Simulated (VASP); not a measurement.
OSZICAR of a VASP run on BeO (wurtzite):

OSZICAR:
```
       N       E                     dE             d eps       ncg     rms          rms(c)
DAV:   1     0.585197353859E+02    0.58520E+02   -0.88704E+03   872   0.127E+03
DAV:   2    -0.275793131679E+02   -0.86099E+02   -0.80828E+02  1144   0.279E+02
DAV:   3    -0.306362603870E+02   -0.30569E+01   -0.30463E+01  1140   0.554E+01
DAV:   4    -0.306583133972E+02   -0.22053E-01   -0.22044E-01  1056   0.540E+00
DAV:   5    -0.306585889958E+02   -0.27560E-03   -0.27556E-03  1128   0.519E-01    0.915E+00
DAV:   6    -0.284534758651E+02    0.22051E+01   -0.74291E+00   996   0.248E+01    0.291E+00
DAV:   7    -0.284361495611E+02    0.17326E-01   -0.15536E-01  1028   0.398E+00    0.186E+00
DAV:   8    -0.284434957351E+02   -0.73462E-02   -0.41995E-02   916   0.296E+00    0.268E-01
DAV:   9    -0.284423817907E+02    0.11139E-02   -0.29571E-03  1140   0.552E-01    0.703E-02
DAV:  10    -0.284426928759E+02   -0.31109E-03   -0.81433E-04   976   0.247E-01    0.500E-02
DAV:  11    -0.284426586223E+02    0.34254E-04   -0.16098E-04  1096   0.119E-01    0.413E-03
DAV:  12    -0.284426580513E+02    0.57099E-06   -0.38406E-06  1040   0.213E-02    0.231E-03
DAV:  13    -0.284426580479E+02    0.34207E-08   -0.13241E-06  1020   0.110E-02    0.165E-03
DAV:  14    -0.284426578697E+02    0.17822E-06   -0.11524E-07   728   0.347E-03    0.555E-04
DAV:  15    -0.284426578635E+02    0.61892E-08   -0.31341E-08   584   0.179E-03
   1 F= -.28442658E+02 E0= -.28442658E+02  d E =-.284427E+02
```

Task: Which electronic solver shows in the log?

Result: It is blocked Davidson (ALGO = Normal, or the opening steps of other solvers). The INCAR had ALGO = Normal.

Task: Can the final energy be trusted as converged?

Result: Self-consistency was reached. It stopped with EDIFF = 1E-7, NELM = 100, NSW = 30 and EDIFFG = -0.01 after 1 ionic step (PBE GGA, plane waves, VASP's PBE PAW potentials (set 64)).

The compound is BeO in the wurtzite structure. This cell is one point of a volume scan, at 0.97 of the reference volume.
